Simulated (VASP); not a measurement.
# Cd32O31 (a cell with a defect) in VASP: further runs

Cd32O31 (a cell with a defect) is run at these levels: PBEsol; tasks: single point.

Everything below comes from runs of VASP 6.6.1. Logs are shortened: lines on timing, memory, paths and dates and some standing lists are left out, and cuts for length are marked.

### 1 The cell of the first run

The cell holds a defect, 63 atoms: a = 9.381 Å, b = 9.381 Å, c = 9.381 Å, α = 90.00°, β = 90.00°, γ = 90.00°.

### 2 Single point, PBEsol

INCAR reads:

```
PREC = Accurate
ENCUT = 520
EDIFF = 1E-6
ISMEAR = -1
SIGMA = 0.05
LREAL = Auto
LASPH = T
NELM = 60
ALGO = Normal
ISIF = 2
LWAVE = F
LCHARG = F
GGA = PS
NBANDS = 322
ISYM = 0
```

KPOINTS reads:

```
Automatic mesh
0
Gamma
  1 1 1
  0.25 0.25 0.25
```

POSCAR reads:

```
Cd32O31
1.0
    9.3811470000      0.0000000000      0.0000000000
    0.0000000000      9.3811470000      0.0000000000
    0.0000000000      0.0000000000      9.3811470000
O Cd
31 32
Direct
    0.2494380000      0.0003950000      0.9998760000
    0.2495080000      0.0004500000      0.4998840000
    0.2494850000      0.5003880000      0.9998520000
    0.7494260000      0.0003800000      0.9998830000
    0.7494430000      0.0004380000      0.4998750000
    0.7495090000      0.5004160000      0.9998500000
    0.7495790000      0.5004330000      0.4998490000
    0.0008040000      0.2517360000      0.0002170000
    0.0042970000      0.2552430000      0.5004770000
    0.0003450000      0.7495540000      0.9998250000
    0.0035190000      0.7464030000      0.4998180000
    0.4985720000      0.2513020000      0.9999370000
    0.4954760000      0.2545050000      0.4999880000
    0.4980470000      0.7489970000      0.9995010000
    0.4947060000      0.7456260000      0.4992510000
    0.0006890000      0.0009170000      0.2510870000
    0.0004390000      0.0005020000      0.7488900000
    0.0041510000      0.5012290000      0.2545040000
    0.0038160000      0.5005890000      0.7455410000
    0.4984100000      0.0003090000      0.2508380000
    0.4982370000      0.9999000000      0.7487100000
    0.4952940000      0.5002630000      0.2541540000
    0.4948700000      0.4995080000      0.7451620000
    0.2501740000      0.2551640000      0.2546110000
    0.2496830000      0.2545940000      0.7456580000
    0.2492000000      0.7461570000      0.2541260000
    0.2486410000      0.7456710000      0.7450940000
    0.7499200000      0.2516360000      0.2510860000
    0.7496430000      0.2513520000      0.7489680000
    0.7493200000      0.7494860000      0.2507900000
    0.7490030000      0.7491430000      0.7486500000
    0.9989180000      0.0006440000      0.9999940000
    0.9985730000      0.0008010000      0.4999520000
    0.9986010000      0.5006010000      0.0000170000
    0.9948540000      0.5009400000      0.5000820000
    0.4999410000      0.0001510000      0.9997620000
    0.5003420000      0.0000790000      0.4998140000
    0.5003750000      0.5001840000      0.9996820000
    0.5044390000      0.4999300000      0.4996150000
    0.2496520000      0.2495010000      0.0001110000
    0.2499800000      0.2456740000      0.5002110000
    0.2492360000      0.7512750000      0.9996180000
    0.2489490000      0.7552760000      0.4995450000
    0.7496920000      0.2498810000      0.0000350000
    0.7498640000      0.2495470000      0.4999920000
    0.7492050000      0.7509080000      0.9997090000
    0.7491530000      0.7513070000      0.4997570000
    0.2495100000      0.0006540000      0.2490040000
    0.2493570000      0.0001650000      0.7507570000
    0.2497380000      0.5007370000      0.2450260000
    0.2492660000      0.5000490000      0.7546520000
    0.7495570000      0.0005750000      0.2493690000
    0.7493260000      0.0002390000      0.7503930000
    0.7497000000      0.5005260000      0.2489830000
    0.7493510000      0.5002750000      0.7507310000
    0.9994370000      0.2504470000      0.2497580000
    0.9990400000      0.2499350000      0.7506460000
    0.9987240000      0.7513590000      0.2492410000
    0.9985540000      0.7510800000      0.7504110000
    0.5003430000      0.2497360000      0.2493600000
    0.5001980000      0.2494450000      0.7505180000
    0.4998820000      0.7508900000      0.2490940000
    0.4994520000      0.7503490000      0.7499620000
```

Potentials or basis: VASP PAW PBE potentials, release 64 (O, Cd).

Command:

```bash
$ cat potpaw_PBE.64/O/POTCAR potpaw_PBE.64/Cd/POTCAR > POTCAR
$ mpirun -np 1 vasp_std > vasp.out
```

OUTCAR:

```text
PREC = Accurate
   ENCUT = 520
   EDIFF = 1E-6
   ISMEAR = -1
   LREAL = Auto
   LASPH = T
   NELM = 60
   ISIF = 2
   GGA = PS
   ISYM = 0

 ion  position               nearest neighbor table
   1  0.249  0.000  1.000-  40 2.34  49 2.34  42 2.34  48 2.34  36 2.35  32 2.35
   2  0.250  0.000  0.500-  43 2.30  41 2.30  37 2.35  49 2.35  48 2.35  33 2.35
   3  0.249  0.500  1.000-  50 2.30  51 2.30  34 2.35  40 2.35  42 2.35  38 2.35
   4  0.749  0.000  1.000-  46 2.34  36 2.34  52 2.34  53 2.34  32 2.34  44 2.34
   5  0.749  0.000  0.500-  37 2.34  45 2.34  33 2.34  47 2.34  52 2.35  53 2.35
   6  0.750  0.500  1.000-  34 2.34  55 2.34  54 2.34  38 2.34  46 2.35  44 2.35
[... 75 lines left out ...]
  57  0.999  0.250  0.751-  29 2.34  17 2.34   8 2.34   9 2.35  25 2.35  19 2.35  32 3.31  44 3.31
                            53 3.31  33 3.32  45 3.32  55 3.32  34 3.32  40 3.32  49 3.32  51 3.32
  58  0.999  0.751  0.249-  30 2.34  10 2.34  16 2.34  18 2.35  26 2.35  11 2.35  52 3.31  32 3.31
                            46 3.31  54 3.32  34 3.32  48 3.32  47 3.32  42 3.32  33 3.32  43 3.32
  59  0.999  0.751  0.750-  10 2.34  17 2.34  31 2.34  27 2.35  19 2.35  11 2.35  53 3.31  46 3.31
                            32 3.31  49 3.32  42 3.32  55 3.32  47 3.32  34 3.32  33 3.32  35 3.32
  60  0.500  0.250  0.249-  12 2.34  20 2.34  28 2.34  24 2.35  22 2.35  13 2.35  52 3.31  44 3.31
                            36 3.31  48 3.32  40 3.32  37 3.32  38 3.32  54 3.32  45 3.32  39 3.32
  61  0.500  0.249  0.751-  12 2.34  29 2.34  21 2.34  23 2.35  25 2.35  13 2.35  53 3.31  36 3.31
                            44 3.31  38 3.32  55 3.32  37 3.32  49 3.32  40 3.32  45 3.32  41 3.32
  62  0.500  0.751  0.249-  20 2.34  30 2.34  14 2.34  15 2.35  22 2.35  26 2.35  36 3.31  46 3.31
                            52 3.31  37 3.32  47 3.32  38 3.32  42 3.32  48 3.32  54 3.32  50 3.32
  63  0.499  0.750  0.750-  14 2.34  21 2.34  31 2.34  15 2.35  27 2.35  23 2.35  46 3.31  36 3.31
                            53 3.32  42 3.32  37 3.32  38 3.32  47 3.32  49 3.32  55 3.32  51 3.32

IMPORTANT INFORMATION: All symmetrisations will be switched off!
NOSYMM: (Re-)initialisation of all symmetry stuff for point group C_1.

----------------------------------------------------------------------------------------

                                     Primitive cell

  volume of cell :     825.5965

  direct lattice vectors                    reciprocal lattice vectors
     9.381147000  0.000000000  0.000000000     0.106596773  0.000000000  0.000000000
     0.000000000  9.381147000  0.000000000     0.000000000  0.106596773  0.000000000
     0.000000000  0.000000000  9.381147000     0.000000000  0.000000000  0.106596773

  length of vectors
     9.381147000  9.381147000  9.381147000     0.106596773  0.106596773  0.106596773

  position of ions in fractional coordinates (direct lattice)
     0.249438000  0.000395000  0.999876000
     0.249508000  0.000450000  0.499884000
     0.249485000  0.500388000  0.999852000
     0.749426000  0.000380000  0.999883000
     0.749443000  0.000438000  0.499875000
     0.749509000  0.500416000  0.999850000
[... 55 lines left out ...]
     0.499882000  0.750890000  0.249094000
     0.499452000  0.750349000  0.749962000

  ion indices of the primitive-cell ions
   primitive index   ion index
                 1           1
                 2           2
                 3           3
                 4           4
                 5           5
                 6           6
[... 55 lines left out ...]
                62          62
                63          63

----------------------------------------------------------------------------------------

 KPOINTS: Automatic mesh

Automatic generation of k-mesh.
 Grid dimensions read from file:
 generate k-points for:    1    1    1

 Generating k-lattice:

  Cartesian coordinates                     Fractional coordinates (reciprocal lattice)
     0.106596773  0.000000000  0.000000000     1.000000000  0.000000000  0.000000000
[... 43 lines left out ...]
 non-spin polarized calculation
  energy-cutoff  :      520.00
  volume of cell :      825.60
 maximum number of plane-waves:     22259
 NGX is ok and might be reduce to    70
   NGX = 35   NGY = 35   NGZ = 35

 number of electron     569.9999770 magnetization

 Free energy of the ion-electron system (eV)
  ---------------------------------------------------
  ext. energy  EPLUGINS =         0.00000000
  ---------------------------------------------------
  free energy    TOTEN  =      -264.76548089 eV

  energy without entropy =     -264.76546797  energy(sigma->0) =     -264.76547443

 E-fermi :   3.0564     XC(G=0): -11.9406

 val. band max:        2.4453624688   @ k =   0.2500  -0.2500   0.2500
 cond. band min:       3.6674639508   @ k =   0.2500  -0.2500   0.2500
 fundamental gap:      1.2221014820
 Fermi energy:         3.0564208967

 k-point     1 :       0.2500    0.2500    0.2500
  band No.  band energies     occupation
      1     -15.3547      2.00000
      2     -15.1380      2.00000
      3     -15.1374      2.00000
      4     -15.1077      2.00000
      5     -14.9439      2.00000
      6     -14.9389      2.00000
[... 289 lines left out ...]
    296       6.1981      0.00000
    297       6.2478      0.00000

 k-point     2 :      -0.2500    0.2500    0.2500
  band No.  band energies     occupation
      1     -15.3547      2.00000
      2     -15.1378      2.00000
      3     -15.1369      2.00000
      4     -15.1086      2.00000
      5     -14.9447      2.00000
      6     -14.9388      2.00000
[... 289 lines left out ...]
    296       6.1972      0.00000
    297       6.2459      0.00000

 k-point     3 :      -0.2500   -0.2500    0.2500
  band No.  band energies     occupation
      1     -15.3547      2.00000
      2     -15.1380      2.00000
      3     -15.1371      2.00000
      4     -15.1082      2.00000
      5     -14.9442      2.00000
      6     -14.9391      2.00000
[... 289 lines left out ...]
    296       6.1973      0.00000
    297       6.2463      0.00000

 k-point     4 :       0.2500   -0.2500    0.2500
  band No.  band energies     occupation
      1     -15.3547      2.00000
      2     -15.1376      2.00000
      3     -15.1369      2.00000
      4     -15.1089      2.00000
      5     -14.9450      2.00000
      6     -14.9387      2.00000
[... 289 lines left out ...]
    296       6.1971      0.00000
    297       6.2459      0.00000
 [bands above 297 left out]

------------------------ aborting loop because EDIFF is reached ----------------------------------------

  FORCE on cell =-STRESS in cart. coord.  units (eV):
  Direction    XX          YY          ZZ          XY          YZ          ZX
  --------------------------------------------------------------------------------------
  -------------------------------------------------------------------------------------
  Total       10.4077441     10.3687565     10.3737287     -0.0144028     -0.0157447     -0.0187301
  in kB       20.1975813     20.1219207     20.1315700     -0.0279504     -0.0305546     -0.0363482
  external PRESSURE =      20.1503573 kB  Pullay stress =       0.0000000 kB

 VOLUME and BASIS-vectors are now :
 -----------------------------------------------------------------------------
  energy-cutoff  :      520.00
  volume of cell :      825.60
      direct lattice vectors                 reciprocal lattice vectors
     9.381147000  0.000000000  0.000000000     0.106596773  0.000000000  0.000000000
     0.000000000  9.381147000  0.000000000     0.000000000  0.106596773  0.000000000
     0.000000000  0.000000000  9.381147000     0.000000000  0.000000000  0.106596773

 POSITION                                       TOTAL-FORCE (eV/Angst)
 -----------------------------------------------------------------------------------
      2.34001      0.00371      9.37998         0.000913     -0.000125     -0.000086
      2.34067      0.00422      4.68949        -0.000266      0.002114     -0.000464
      2.34046      4.69421      9.37976         0.000192      0.000633     -0.001152
      7.03048      0.00356      9.38005         0.000909      0.000565     -0.000344
      7.03063      0.00411      4.68940         0.001179      0.000042     -0.000736
      7.03125      4.69448      9.37974         0.000141     -0.000299     -0.000134
[... 55 lines left out ...]
      4.68947      7.04421      2.33679        -0.002373     -0.002158     -0.005423
      4.68543      7.03913      7.03550         0.000834      0.002917      0.001749
 -----------------------------------------------------------------------------------
    total drift:                               -0.002669      0.010581     -0.011044

  FREE ENERGIE OF THE ION-ELECTRON SYSTEM (eV)
  ---------------------------------------------------
  free  energy   TOTEN  =      -264.7654808899 eV

  energy  without entropy=     -264.7654679713  energy(sigma->0) =     -264.76547443
```

It took 41 min on 1 thread of Intel Xeon Platinum 8259CL at 2.50GHz (Skylake/Cascade Lake), shared host; peak memory 1.1 GiB.

What came out:

```yaml
Free_energy: -264.7655 eV
Pressure: 2.0 GPa
Largest_force: 0.057 eV/Å
Band_gap_on_the_k_mesh: 1.22 eV
```

Forces on the atoms (eV/Å):
```
O    0.001  0.000  0.000
O    0.000  0.002  0.000
O    0.000  0.001 -0.001
O    0.001  0.001  0.000
O    0.001  0.000 -0.001
O    0.000  0.000  0.000
O    0.004  0.000  0.001
O   -0.002 -0.005  0.000
O   -0.016 -0.014 -0.022
O   -0.002  0.002  0.000
O   -0.020  0.017  0.001
O    0.002 -0.004  0.000
O    0.017 -0.021 -0.004
O    0.004  0.008 -0.002
O    0.010  0.014  0.023
O   -0.003  0.001 -0.005
O   -0.002  0.003  0.002
O   -0.017 -0.027 -0.015
O   -0.020 -0.009  0.019
O    0.003  0.002 -0.006
O    0.002 -0.001  0.004
O    0.016  0.005 -0.018
O    0.013  0.033  0.018
O   -0.025 -0.020 -0.016
O   -0.007 -0.021  0.019
O    0.009  0.022 -0.020
O    0.033  0.017  0.019
O   -0.001 -0.009 -0.006
O    0.000 -0.008  0.005
O    0.002  0.004 -0.004
O    0.003  0.007  0.008
Cd   0.003 -0.002 -0.001
Cd   0.004 -0.006  0.002
Cd   0.004  0.001 -0.003
Cd   0.047 -0.013 -0.004
Cd  -0.003  0.003  0.000
Cd  -0.001  0.005 -0.002
Cd  -0.003  0.000  0.003
Cd  -0.055  0.013  0.005
Cd   0.000  0.003 -0.004
Cd  -0.011  0.049 -0.007
Cd  -0.001 -0.003  0.005
Cd   0.016 -0.053  0.006
Cd  -0.001  0.004 -0.002
Cd  -0.005  0.002  0.002
Cd   0.001 -0.002  0.002
Cd   0.004 -0.003 -0.001
Cd   0.001 -0.004  0.002
Cd  -0.002  0.004 -0.002
Cd  -0.002 -0.006  0.053
Cd   0.006  0.008 -0.051
Cd  -0.002 -0.002  0.003
Cd   0.000  0.002 -0.003
Cd  -0.005  0.002  0.002
Cd   0.003 -0.001 -0.002
Cd  -0.003 -0.002 -0.002
Cd   0.002  0.002  0.005
Cd   0.003  0.005  0.001
Cd  -0.004 -0.002 -0.002
Cd   0.005  0.002  0.001
Cd  -0.002 -0.006 -0.001
Cd  -0.002 -0.002 -0.005
Cd   0.001  0.003  0.002
```

Caveat: the k points lie up to 0.67 Å⁻¹ apart; the PAW data sets were made with another functional, which shifts forces and pressure a little.

### 3 Single point, PBEsol

INCAR reads:

```
SYSTEM = Cd32O31
PREC = Accurate
ENCUT = 520
EDIFF = 1E-6
ISMEAR = -1
SIGMA = 0.05
LREAL = Auto
LASPH = .True.
NELM = 60
ALGO = Normal
ISIF = 2
LWAVE = .False.
LCHARG = .False.
GGA = PS
NELECT = 568.0
ISYM = 0
NBANDS = 322
```

KPOINTS is that of step 2.

POSCAR reads:

```
Cd32O31
1.0
    9.3811470000      0.0000000000      0.0000000000
    0.0000000000      9.3811470000      0.0000000000
    0.0000000000      0.0000000000      9.3811470000
O Cd
31 32
Direct
    0.2494930000      0.0003670000      0.9999390000
    0.2495450000      0.0004070000      0.4998350000
    0.2494780000      0.5004450000      0.9998310000
    0.7494740000      0.0003850000      0.9998940000
    0.7494010000      0.0004240000      0.4998360000
    0.7494410000      0.5004060000      0.9999190000
    0.7494520000      0.5003670000      0.4998230000
    0.0011440000      0.2519710000      0.9997840000
    0.0056160000      0.2565630000      0.4998380000
    0.0012220000      0.7487550000      0.9998630000
    0.0054980000      0.7443890000      0.4998710000
    0.4977480000      0.2521780000      0.9998480000
    0.4934620000      0.2564100000      0.4998480000
    0.4978510000      0.7487700000      0.9999380000
    0.4933760000      0.7442980000      0.4999170000
    0.0011330000      0.0003280000      0.2514570000
    0.0011120000      0.0004090000      0.7482030000
    0.0055620000      0.5003750000      0.2560010000
    0.0055380000      0.5004220000      0.7437970000
    0.4977310000      0.0003890000      0.2514250000
    0.4979280000      0.0005120000      0.7483770000
    0.4934320000      0.5004490000      0.2560470000
    0.4932800000      0.5004710000      0.7436070000
    0.2494630000      0.2567380000      0.2561480000
    0.2494660000      0.2564410000      0.7437630000
    0.2494500000      0.7441840000      0.2561040000
    0.2495010000      0.7442960000      0.7435960000
    0.7493910000      0.2519340000      0.2513900000
    0.7494930000      0.2521100000      0.7482480000
    0.7494930000      0.7487750000      0.2515260000
    0.7495840000      0.7488050000      0.7483010000
    0.9988300000      0.0004120000      0.9998870000
    0.9985290000      0.0003270000      0.4998330000
    0.9985250000      0.5003780000      0.9998170000
    0.9909830000      0.5005130000      0.4999410000
    0.5001310000      0.0004070000      0.9998440000
    0.5003940000      0.0004910000      0.4998960000
    0.5003900000      0.5004540000      0.9999080000
    0.5078600000      0.5003070000      0.4998130000
    0.2494540000      0.2494750000      0.9997900000
    0.2495490000      0.2419550000      0.5000000000
    0.2495380000      0.7513300000      0.9999530000
    0.2494020000      0.7588480000      0.4998190000
    0.7495060000      0.2497530000      0.9998740000
    0.7494320000      0.2494690000      0.4998300000
    0.7494680000      0.7510360000      0.9998670000
    0.7495080000      0.7513230000      0.4998970000
    0.2494470000      0.0003680000      0.2489770000
    0.2495130000      0.0004590000      0.7508030000
    0.2495370000      0.5004690000      0.2413900000
    0.2493770000      0.5003430000      0.7582760000
    0.7494760000      0.0004100000      0.2492220000
    0.7494630000      0.0003920000      0.7505170000
    0.7493850000      0.5003640000      0.2489630000
    0.7495240000      0.5004520000      0.7507890000
    0.9993470000      0.2502920000      0.2497240000
    0.9992650000      0.2501920000      0.7499930000
    0.9992760000      0.7505240000      0.2496600000
    0.9993410000      0.7506260000      0.7500710000
    0.4996300000      0.2502290000      0.2496520000
    0.4997050000      0.2502930000      0.7500330000
    0.4996800000      0.7506250000      0.2497520000
    0.4996360000      0.7505600000      0.7499880000
```

Potentials or basis: VASP PAW PBE potentials, release 64 (O, Cd).

Command:

```bash
$ cat potpaw_PBE.64/O/POTCAR potpaw_PBE.64/Cd/POTCAR > POTCAR
$ mpirun -np 1 vasp_std > vasp.out
```

Wall time 39 min (1 thread of Oxide Virtual Turin-like, shared host); peak memory 1.1 GiB.

The run converged. Its results:

* Free energy: -269.6680 eV
* Largest force: 0.063 eV/Å

Forces on the atoms (eV/Å):
```
O    0.000  0.002 -0.003
O   -0.002  0.001  0.002
O    0.000 -0.001 -0.001
O    0.001  0.000 -0.002
O    0.004  0.000  0.002
O    0.002  0.000 -0.004
O    0.000  0.001  0.003
O   -0.003 -0.002  0.005
O   -0.015 -0.017  0.003
O   -0.007  0.006  0.000
O   -0.013  0.010  0.000
O    0.008 -0.010  0.001
O    0.012 -0.014  0.001
O    0.003  0.005 -0.005
O    0.013  0.018 -0.003
O   -0.003  0.006 -0.002
O   -0.004  0.000  0.005
O   -0.015  0.001 -0.015
O   -0.010 -0.001  0.014
O    0.007  0.001 -0.006
O    0.002 -0.005  0.003
O    0.013  0.000 -0.019
O    0.015 -0.003  0.019
O    0.002 -0.022 -0.021
O    0.001 -0.013  0.018
O    0.003  0.018 -0.019
O    0.000  0.015  0.021
O    0.006 -0.006 -0.004
O   -0.001 -0.011  0.008
O    0.001  0.011 -0.010
O   -0.005  0.006  0.008
Cd  -0.002 -0.003 -0.002
Cd   0.003  0.007  0.000
Cd   0.003  0.000  0.006
Cd   0.060 -0.008 -0.007
Cd   0.003  0.004  0.003
Cd  -0.001 -0.007 -0.001
Cd  -0.002 -0.001 -0.004
Cd  -0.058  0.008  0.003
Cd   0.000  0.001  0.008
Cd  -0.006  0.060 -0.009
Cd  -0.002 -0.002 -0.006
Cd   0.006 -0.061  0.004
Cd  -0.004 -0.003 -0.002
Cd   0.005  0.001  0.000
Cd   0.002  0.004  0.003
Cd  -0.006 -0.002 -0.001
Cd   0.000  0.006  0.000
Cd  -0.002 -0.006  0.000
Cd  -0.005 -0.003  0.062
Cd   0.006  0.007 -0.058
Cd  -0.002 -0.002 -0.004
Cd   0.001  0.003  0.004
Cd   0.005  0.001  0.001
Cd  -0.007 -0.001 -0.001
Cd  -0.009 -0.009 -0.007
Cd  -0.009 -0.006  0.005
Cd  -0.008  0.005 -0.007
Cd  -0.005  0.007  0.008
Cd   0.001 -0.008 -0.008
Cd   0.006 -0.005  0.010
Cd   0.006  0.007 -0.004
Cd   0.006  0.009  0.009
```

Levels at points of the mesh, in eV from the Fermi level:
| k point | band 281 | band 282 | band 283 | band 284 | band 285 | band 286 | band 287 | band 288 |
| --- | --- | --- | --- | --- | --- | --- | --- | --- |
| (0.25, 0.25, 0.25) | -0.50 | -0.42 | -0.42 | -0.42 | 0.36 | 1.64 | 2.30 | 2.30 |

Caveat: the k points lie up to 0.67 Å⁻¹ apart; the cell carries a net charge on a neutralising background, which shifts energy and pressure; the cell is charged against a uniform background, so pressure and absolute levels hang on convention; the PAW data sets were made with another functional, which shifts forces and pressure a little.
